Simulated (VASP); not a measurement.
Computed with PBE GGA, VASP's PBE PAW potentials (set 64) (plane waves; VASP).

VASP ran on this input.

INCAR:
```
# general
SYSTEM  = Ru16
PREC    = Normal
ENCUT   = 400
LREAL   = .FALSE.
LASPH   = .TRUE.

# electronic loop
EDIFF   = 1E-5
NELM    = 100
NELMIN  = 4
ALGO    = Normal
LMAXMIX = 4

# smearing
ISMEAR  = 1
SIGMA   = 0.1

# functional
GGA     = PE

# ions
IBRION  = 2
NSW     = 50
ISIF    = 2
EDIFFG  = -0.03

# output
LWAVE   = .TRUE.
LCHARG  = .FALSE.

# other
LDIPOL  = .TRUE.
IDIPOL  = 3
DIPOL   = 0.5 0.5 0.5
```

KPOINTS:
```
Regular mesh
0
gamma
  6 6 1
```

**POSCAR**
```
Ru16
1
    5.4320204539     0.0000000000     0.0000000000
    2.7160102269     4.7042680191     0.0000000000
    0.0000000000     0.0000000000    20.4066461649
Ru
16
Direct
 -0.1666670000   0.3333330000   0.3428010000
  0.3333330000   0.3333330000   0.3428010000
 -0.1666670000   0.8333330000   0.3428010000
  0.3333330000   0.8333330000   0.3428010000
  0.0000000000   0.0000000000   0.4476000000
  0.5000000000   0.0000000000   0.4476000000
  0.0000000000   0.5000000000   0.4476000000
  0.5000000000   0.5000000000   0.4476000000
 -0.1666670000   0.3333330000   0.5524000000
  0.3333330000   0.3333330000   0.5524000000
 -0.1666670000   0.8333330000   0.5524000000
  0.3333330000   0.8333330000   0.5524000000
  0.0000000000   0.0000000000   0.6571990000
  0.5000000000   0.0000000000   0.6571990000
  0.0000000000   0.5000000000   0.6571990000
  0.5000000000   0.5000000000   0.6571990000
```

POTCAR, in this order: Ru (PBE.64 set). Program: vasp_std.

The run wrote:

**OSZICAR**
```
       N       E                     dE             d eps       ncg     rms          rms(c)
DAV:   1     0.698437474014E+03    0.69844E+03   -0.49154E+04  1064   0.118E+03
DAV:   2    -0.807039003194E+02   -0.77914E+03   -0.73410E+03  1156   0.274E+02
DAV:   3    -0.146169140414E+03   -0.65465E+02   -0.62544E+02  1720   0.652E+01
DAV:   4    -0.150137806804E+03   -0.39687E+01   -0.38302E+01  1448   0.148E+01
DAV:   5    -0.150367577254E+03   -0.22977E+00   -0.22320E+00  1744   0.341E+00    0.426E+01
DAV:   6    -0.143147639994E+03    0.72199E+01   -0.40064E+01  1448   0.243E+01    0.173E+01
DAV:   7    -0.176546228468E+03   -0.33399E+02   -0.23534E+02  1660   0.677E+01    0.518E+01
DAV:   8    -0.139199802505E+03    0.37346E+02   -0.12681E+02  1624   0.366E+01    0.684E+00
DAV:   9    -0.139556976678E+03   -0.35717E+00   -0.13779E+01  1664   0.107E+01    0.277E+00
DAV:  10    -0.139493239934E+03    0.63737E-01   -0.49683E-01  1512   0.282E+00    0.216E+00
DAV:  11    -0.139475775808E+03    0.17464E-01   -0.21296E-01  1656   0.167E+00    0.153E+00
DAV:  12    -0.139461581986E+03    0.14194E-01   -0.27198E-02  1464   0.741E-01    0.891E-01
DAV:  13    -0.139456026213E+03    0.55558E-02   -0.98008E-03  1648   0.359E-01    0.431E-01
DAV:  14    -0.139453961110E+03    0.20651E-02   -0.64089E-03  1624   0.311E-01    0.674E-02
DAV:  15    -0.139453778115E+03    0.18299E-03   -0.13197E-03  1608   0.130E-01    0.948E-02
DAV:  16    -0.139453698611E+03    0.79505E-04   -0.23498E-04  1256   0.473E-02    0.696E-02
DAV:  17    -0.139453811464E+03   -0.11285E-03   -0.25609E-04  1488   0.547E-02    0.111E-02
DAV:  18    -0.139453999755E+03   -0.18829E-03   -0.16735E-05   856   0.149E-02    0.170E-02
DAV:  19    -0.139454176692E+03   -0.17694E-03   -0.11949E-05   840   0.102E-02    0.137E-02
DAV:  20    -0.139454257641E+03   -0.80949E-04   -0.41027E-06   736   0.594E-03    0.115E-02
DAV:  21    -0.139454307105E+03   -0.49464E-04   -0.34000E-06   768   0.814E-03    0.374E-03
DAV:  22    -0.139454313239E+03   -0.61335E-05   -0.15546E-06   704   0.484E-03
   1 F= -.13945431E+03 E0= -.13945290E+03  d E =-.139454E+03
       N       E                     dE             d eps       ncg     rms          rms(c)
DAV:   1    -0.139553411880E+03   -0.99105E-01   -0.44686E+01  1064   0.194E+01    0.143E+00
DAV:   2    -0.139605644848E+03   -0.52233E-01   -0.75709E-01  1408   0.306E+00    0.838E-01
DAV:   3    -0.139609200118E+03   -0.35553E-02   -0.93323E-02  1468   0.120E+00    0.788E-01
DAV:   4    -0.139608341566E+03    0.85855E-03   -0.11630E-01  1632   0.154E+00    0.725E-01
DAV:   5    -0.139600772109E+03    0.75695E-02   -0.39718E-02  1616   0.823E-01    0.939E-02
DAV:   6    -0.139600493790E+03    0.27832E-03   -0.17836E-03  1360   0.149E-01    0.392E-02
DAV:   7    -0.139600449555E+03    0.44235E-04   -0.44742E-04  1516   0.611E-02    0.170E-02
DAV:   8    -0.139600449279E+03    0.27626E-06   -0.18793E-05   860   0.176E-02
   2 F= -.13960045E+03 E0= -.13959861E+03  d E =-.146136E+00
       N       E                     dE             d eps       ncg     rms          rms(c)
DAV:   1    -0.139601271638E+03   -0.82208E-03   -0.41762E-01  1080   0.187E+00    0.148E-01
DAV:   2    -0.139601744752E+03   -0.47311E-03   -0.69396E-03  1380   0.295E-01    0.893E-02
DAV:   3    -0.139601875880E+03   -0.13113E-03   -0.15967E-03  1648   0.144E-01    0.111E-01
DAV:   4    -0.139601754043E+03    0.12184E-03   -0.15748E-03  1580   0.175E-01    0.617E-02
DAV:   5    -0.139601710026E+03    0.44017E-04   -0.19436E-04  1536   0.627E-02    0.110E-02
DAV:   6    -0.139601705531E+03    0.44954E-05   -0.19858E-05   776   0.154E-02
   3 F= -.13960171E+03 E0= -.13960001E+03  d E =-.147392E+00
       N       E                     dE             d eps       ncg     rms          rms(c)
DAV:   1    -0.139623003885E+03   -0.21294E-01   -0.53879E+00  1064   0.673E+00    0.432E-01
DAV:   2    -0.139644170015E+03   -0.21166E-01   -0.16175E-01  1576   0.182E+00    0.964E-01
DAV:   3    -0.139627657669E+03    0.16512E-01   -0.72995E-02  1536   0.128E+00    0.254E-01
DAV:   4    -0.139626862910E+03    0.79476E-03   -0.42507E-03  1296   0.234E-01    0.792E-02
DAV:   5    -0.139626908197E+03   -0.45287E-04   -0.65196E-04  1548   0.791E-02    0.412E-02
DAV:   6    -0.139626862523E+03    0.45674E-04   -0.19785E-04  1364   0.550E-02    0.153E-02
DAV:   7    -0.139626860550E+03    0.19729E-05   -0.70850E-06   716   0.148E-02
   4 F= -.13962686E+03 E0= -.13962584E+03  d E =-.251550E-01
       N       E                     dE             d eps       ncg     rms          rms(c)
DAV:   1    -0.139636224597E+03   -0.93621E-02   -0.11074E+01  1064   0.965E+00    0.640E-01
DAV:   2    -0.139679697883E+03   -0.43473E-01   -0.33576E-01  1576   0.262E+00    0.137E+00
DAV:   3    -0.139645737898E+03    0.33960E-01   -0.15045E-01  1540   0.185E+00    0.376E-01
DAV:   4    -0.139644063226E+03    0.16747E-02   -0.92365E-03  1280   0.344E-01    0.112E-01
DAV:   5    -0.139644165800E+03   -0.10257E-03   -0.12511E-03  1592   0.111E-01    0.593E-02
DAV:   6    -0.139644065480E+03    0.10032E-03   -0.40423E-04  1336   0.755E-02    0.200E-02
DAV:   7    -0.139644063178E+03    0.23022E-05   -0.13220E-05   720   0.199E-02
   5 F= -.13964406E+03 E0= -.13964377E+03  d E =-.423576E-01
       N       E                     dE             d eps       ncg     rms          rms(c)
DAV:   1    -0.139644270390E+03   -0.20491E-03   -0.53062E-01  1064   0.211E+00    0.142E-01
DAV:   2    -0.139646316905E+03   -0.20465E-02   -0.15901E-02  1584   0.567E-01    0.300E-01
DAV:   3    -0.139644740114E+03    0.15768E-02   -0.73111E-03  1540   0.401E-01    0.858E-02
DAV:   4    -0.139644668869E+03    0.71245E-04   -0.45864E-04  1288   0.770E-02    0.246E-02
DAV:   5    -0.139644678754E+03   -0.98850E-05   -0.59351E-05  1196   0.244E-02
   6 F= -.13964468E+03 E0= -.13964450E+03  d E =-.429732E-01
```

File OUTCAR:
```
------------------------ aborting loop because EDIFF is reached ----------------------------------------
  FORCE on cell =-STRESS in cart. coord.  units (eV):
  Direction    XX          YY          ZZ          XY          YZ          ZX
  --------------------------------------------------------------------------------------
  Total      -11.7637602    -11.7637618      0.1966264      0.0000000     -0.0000000      0.0000000
  in kB      -36.1436209    -36.1436257      0.6041257      0.0000000     -0.0000000      0.0000000
  external PRESSURE =     -23.8943736 kB  Pullay stress =       0.0000000 kB
  volume of cell :      521.46
      direct lattice vectors                 reciprocal lattice vectors
     5.432020454  0.000000000  0.000000000     0.184093563 -0.106286461  0.000000000
     2.716010227  4.704268019  0.000000000     0.000000000  0.212572922  0.000000000
     0.000000000  0.000000000 20.406646165     0.000000000  0.000000000  0.049003643
 POSITION                                       TOTAL-FORCE (eV/Angst)
 -----------------------------------------------------------------------------------
      5.43202      1.56809      7.06275        -0.000000     -0.000000     -0.019971
      2.71601      1.56809      7.06275        -0.000000     -0.000000     -0.019971
      6.79002      3.92022      7.06275        -0.000000     -0.000000     -0.019971
      4.07401      3.92022      7.06275        -0.000000     -0.000000     -0.019971
      2.71601      4.70427      9.12983         0.000000     -0.000000      0.024581
      2.71601      0.00000      9.12983         0.000000     -0.000000      0.024581
      6.79003      2.35213      9.12983         0.000000     -0.000000      0.024581
      4.07402      2.35213      9.12983         0.000000      0.000000      0.024581
      5.43202      1.56809     11.27682        -0.000000      0.000000     -0.024581
      2.71601      1.56809     11.27682        -0.000000     -0.000000     -0.024581
      6.79002      3.92022     11.27682         0.000000      0.000000     -0.024581
      4.07401      3.92022     11.27682        -0.000000      0.000000     -0.024581
      2.71601      4.70427     13.34390         0.000000      0.000000      0.019971
      2.71601      0.00000     13.34390         0.000000      0.000000      0.019971
      6.79003      2.35213     13.34390         0.000000      0.000000      0.019971
      4.07402      2.35213     13.34390         0.000000      0.000000      0.019971
 -----------------------------------------------------------------------------------
    total drift:                                0.001115      0.000643      0.000267
  FREE ENERGIE OF THE ION-ELECTRON SYSTEM (eV)
  ---------------------------------------------------
  free  energy   TOTEN  =      -139.6446787537 eV

  energy  without entropy=     -139.6441288664  energy(sigma->0) =     -139.64449546

 reached required accuracy - stopping structural energy minimisation
```
(Selected blocks of OUTCAR.)

**CONTCAR**
```
Ru16
   1.00000000000000
     5.4320204538999999    0.0000000000000000    0.0000000000000000
     2.7160102268999999    4.7042680190999997    0.0000000000000000
     0.0000000000000000    0.0000000000000000   20.4066461648999997
  Ru
    16
Direct
     0.8333330000000032    0.3333330000000032    0.3461005134683918
     0.3333330000000032    0.3333330000000032    0.3461005134683918
     0.8333330000000032    0.8333330000000032    0.3461005134683918
     0.3333330000000032    0.8333330000000032    0.3461005134683918
     0.0000000000000000    1.0000000000000000    0.4473949807901349
     0.5000000000000000    0.0000000000000000    0.4473949807901349
     1.0000000000000000    0.5000000000000000    0.4473949807901349
     0.5000000000000000    0.5000000000000000    0.4473949807901349
     0.8333330000000032    0.3333330000000032    0.5526050192098652
     0.3333330000000032    0.3333330000000032    0.5526050192098652
     0.8333330000000032    0.8333330000000032    0.5526050192098652
     0.3333330000000032    0.8333330000000032    0.5526050192098652
     0.0000000000000000    1.0000000000000000    0.6538994865316081
     0.5000000000000000    0.0000000000000000    0.6538994865316081
     1.0000000000000000    0.5000000000000000    0.6538994865316081
     0.5000000000000000    0.5000000000000000    0.6538994865316081
```

The cell is a thin slab with vacuum, built from Ru (hcp): (001) face.
